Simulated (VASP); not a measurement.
# AgF (P6_3mc) in VASP: a series of runs, part 2 of 2

VASP 6.6.1.

## 3. Single point, r2SCAN

Contents of POSCAR:

```
AgF
1.0
    3.0859288886      0.0000000000      0.0000000000
   -1.5429644443      2.6724928118      0.0000000000
    0.0000000000      0.0000000000      7.4438726084
Ag F
2 2
Direct
    0.3333333333      0.6666666667      0.0432209601
    0.6666666667      0.3333333333      0.5432209601
    0.3333333333      0.6666666667      0.3317790399
    0.6666666667      0.3333333333      0.8317790399
```

Contents of INCAR.step1:

```
ALGO     = Normal         # electronic algorithm
EDIFF    = 1E-4           # SCF threshold, eV
ENCUT    = 520            # plane-wave cutoff, eV
GGA      = PE             # functional
ISMEAR   = 0              # smearing method
LASPH    = T              # aspherical terms in the spheres
LCHARG   = F              # write CHGCAR
LREAL    = F              # projectors in reciprocal space
LWAVE    = T              # write WAVECAR
NBANDS   = 26             # bands
NELM     = 80             # most SCF steps
PREC     = Accurate       # precision mode
SIGMA    = 0.01           # smearing width, eV
```

Contents of INCAR.step2:

```
ALGO     = Normal         # electronic algorithm
EDIFF    = 1E-7           # SCF threshold, eV
ENCUT    = 520            # plane-wave cutoff, eV
ISIF     = 2              # what is computed and relaxed
ISMEAR   = 0              # smearing method
ISTART   = 1            
LASPH    = T              # aspherical terms in the spheres
LCHARG   = T              # write CHGCAR
LELF     = T              # ELF
LMIXTAU  = T            
LREAL    = F              # projectors in reciprocal space
LVHAR    = T            
LWAVE    = F              # write WAVECAR
METAGGA  = R2SCAN         # meta-GGA
NBANDS   = 26             # bands
NELM     = 80             # most SCF steps
PREC     = Accurate       # precision mode
SIGMA    = 0.01           # smearing width, eV
```

Contents of KPOINTS:

```
k-points
0
Gamma
  6 6 2
```

Potentials or basis: VASP PAW PBE potentials, release 64 (Ag, F).

Command:

```bash
$ cat potpaw_PBE.64/Ag/POTCAR potpaw_PBE.64/F/POTCAR > POTCAR
$ cp INCAR.step1 INCAR
$ mpirun -np 1 vasp_std > vasp.out
$ cp INCAR.step2 INCAR
$ mpirun -np 1 vasp_std > vasp.out
```

OUTCAR:

```text
EDIFF = 1E-7
   ENCUT = 520
   ISIF = 2
   ISMEAR = 0
   ISTART = 1
   LASPH = T
   LREAL = F
   METAGGA = R2SCAN
   NELM = 80
   PREC = Accurate

 ion  position               nearest neighbor table
   1  0.333  0.667  0.043-   3 2.15   4 2.38   4 2.38   4 2.38
   2  0.667  0.333  0.543-   4 2.15   3 2.38   3 2.38   3 2.38
   3  0.333  0.667  0.332-   1 2.15   2 2.38   2 2.38   2 2.38
   4  0.667  0.333  0.832-   2 2.15   1 2.38   1 2.38   1 2.38

[... 594 lines left out ...]

  FORCE on cell =-STRESS in cart. coord.  units (eV):
  Direction    XX          YY          ZZ          XY          YZ          ZX
  --------------------------------------------------------------------------------------
  -------------------------------------------------------------------------------------
  Total       -0.0480769     -0.0480769      0.0868286      0.0000000      0.0000000      0.0000000
  in kB       -1.2547164     -1.2547164      2.2660634      0.0000000      0.0000000      0.0000000
  external PRESSURE =      -0.0811231 kB  Pullay stress =       0.0000000 kB

 VOLUME and BASIS-vectors are now :
 -----------------------------------------------------------------------------
  energy-cutoff  :      520.00
  volume of cell :       61.39
      direct lattice vectors                 reciprocal lattice vectors
     3.085928889  0.000000000  0.000000000     0.324051537  0.187091242  0.000000000
    -1.542964444  2.672492812  0.000000000     0.000000000  0.374182484  0.000000000
     0.000000000  0.000000000  7.443872608     0.000000000  0.000000000  0.134338677

 POSITION                                       TOTAL-FORCE (eV/Angst)
 -----------------------------------------------------------------------------------
     -0.00000      1.78166      0.32173         0.000000      0.000000      0.014630
      1.54296      0.89083      4.04367        -0.000000     -0.000000      0.014630
     -0.00000      1.78166      2.46972        -0.000000      0.000000     -0.014630
      1.54296      0.89083      6.19166         0.000000     -0.000000     -0.014630
 -----------------------------------------------------------------------------------
    total drift:                               -0.000000      0.000000      0.013870

  FREE ENERGIE OF THE ION-ELECTRON SYSTEM (eV)
  ---------------------------------------------------
  free  energy   TOTEN  =       -53.2193621134 eV

  energy  without entropy=      -53.2193621134  energy(sigma->0) =      -53.21936211
```

OSZICAR.step1:

```text
N       E                     dE             d eps       ncg     rms          rms(c)
DAV:   1     0.255079547970E+03    0.25508E+03   -0.19668E+04   728   0.136E+03
DAV:   2    -0.333077540682E+01   -0.25841E+03   -0.24646E+03   762   0.331E+02
DAV:   3    -0.145880720318E+02   -0.11257E+02   -0.11191E+02   832   0.729E+01
DAV:   4    -0.146527189043E+02   -0.64647E-01   -0.64630E-01   848   0.565E+00
DAV:   5    -0.146530960550E+02   -0.37715E-03   -0.37715E-03   840   0.439E-01    0.103E+01
DAV:   6    -0.127427591500E+02    0.19103E+01   -0.59959E+00   788   0.248E+01    0.726E+00
DAV:   7    -0.127036069745E+02    0.39152E-01   -0.66383E-01   752   0.752E+00    0.490E+00
DAV:   8    -0.126814654575E+02    0.22142E-01   -0.26088E-01   782   0.392E+00    0.127E+00
DAV:   9    -0.126676406595E+02    0.13825E-01   -0.37090E-02   800   0.187E+00    0.221E-01
DAV:  10    -0.126677488167E+02   -0.10816E-03   -0.34104E-03   742   0.492E-01    0.637E-02
DAV:  11    -0.126678126044E+02   -0.63788E-04   -0.10554E-04   598   0.877E-02
   1 F= -.12667813E+02 E0= -.12667813E+02  d E =-.729283E-39
```

Wall time 2.8 min (1 thread of AMD EPYC 7R13 (Zen 3), shared host); peak memory 0.15 GiB.

Results:

```yaml
Free_energy: -53.2194 eV
Pressure: 0.0 GPa
Largest_force: 0.015 eV/Å
Band_gap_on_the_k_mesh: 0.71 eV (least direct gap 1.15 eV)
```

Forces on the atoms (eV/Å):
```
Ag   0.000  0.000  0.015
Ag   0.000  0.000  0.015
F    0.000  0.000 -0.015
F    0.000  0.000 -0.015
```

Levels at points of the mesh, in eV from the valence-band top:
```tsv
k point	band 15	band 16	band 17	band 18	band 19	band 20	band 21	band 22
(0.00, 0.00, 0.00)	-1.34	-1.34	-0.44	-0.44	0.71	3.99	6.45	12.00
(0.50, 0.00, 0.00)	-0.96	-0.27	-0.21	-0.16	5.54	5.86	7.22	8.53
(0.00, 0.00, 0.50)	-0.79	-0.79	-0.79	-0.79	2.04	2.04	8.99	8.99
(0.50, 0.00, 0.50)	-0.69	-0.69	-0.35	-0.35	5.59	5.59	7.81	7.81
```

Caveat: the k points lie up to 0.42 Å⁻¹ apart; the PAW data sets were made with another functional, which shifts forces and pressure a little.
